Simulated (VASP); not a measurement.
A convergence study with VASP on Se (atoms displaced from the space group 152 structure): a few settings are varied, all else stays as given below, so the limit is that of these other settings. The cell's lengths are 1 % over those of the tabulated start and one atom is moved, so it is off equilibrium.

```xyz
3
Lattice="2.2069 -3.8224 0.0000 2.2069 3.8224 0.0000 0.0000 0.0000 4.9995" Properties=species:S:1:pos:R:3 pbc="T T T"
Se     0.4965     0.8600     3.3330
Se     3.4206     0.0000     0.0000
Se     0.5571    -0.8600     1.6665
```

Method: PBE GGA, VASP's PBE PAW potentials (set 64) (plane waves; VASP). The last row used: LREAL = Auto, 600 eV cut-off, 5×5×4 Γ-centred mesh, Gaussian smearing of 0.050 eV, potentials Se.

| setting | E (eV/atom) | pressure (GPa) | largest force (eV/Å) | plane waves |
|---|---|---|---|---|
| ENCUT = 300, LREAL = .FALSE., PREC = Normal | -3.4981 | 0.70 | 0.193 | 1006 |
| ENCUT = 400, LREAL = .FALSE., PREC = Normal | -3.4984 | 0.68 | 0.194 | 1552 |
| ENCUT = 500, LREAL = .FALSE., PREC = Normal | -3.4986 | 0.70 | 0.194 | 2158 |
| ENCUT = 600, LREAL = .FALSE., PREC = Normal | -3.4987 | 0.70 | 0.194 | 2830 |
| ENCUT = 500, LREAL = .FALSE., PREC = Accurate | -3.4986 | 0.70 | 0.194 | 2158 |
| ENCUT = 600, LREAL = .FALSE., PREC = Accurate | -3.4987 | 0.70 | 0.194 | 2830 |
| ENCUT = 300, LREAL = Auto, PREC = Normal | -3.4976 | 0.70 | 0.193 | 1006 |
| ENCUT = 400, LREAL = Auto, PREC = Normal | -3.4988 | 0.68 | 0.193 | 1552 |
| ENCUT = 500, LREAL = Auto, PREC = Normal | -3.4992 | 0.68 | 0.191 | 2158 |
| ENCUT = 600, LREAL = Auto, PREC = Normal | -3.4995 | 0.74 | 0.175 | 2830 |
| ENCUT = 300, LREAL = Auto, PREC = Accurate | -3.4985 | 0.70 | 0.193 | 1006 |
| ENCUT = 400, LREAL = Auto, PREC = Accurate | -3.4988 | 0.67 | 0.192 | 1552 |
| ENCUT = 500, LREAL = Auto, PREC = Accurate | -3.4988 | 0.70 | 0.194 | 2158 |
| ENCUT = 600, LREAL = Auto, PREC = Accurate | -3.4995 | 0.70 | 0.194 | 2830 |

Left out are rungs that failed or repeat a setting and relaxations that didn't move; long series are thinned to 24 rows.

The compound is Se in the trig structure. The cell was not relaxed at this level, it is distorted from the ideal structure.
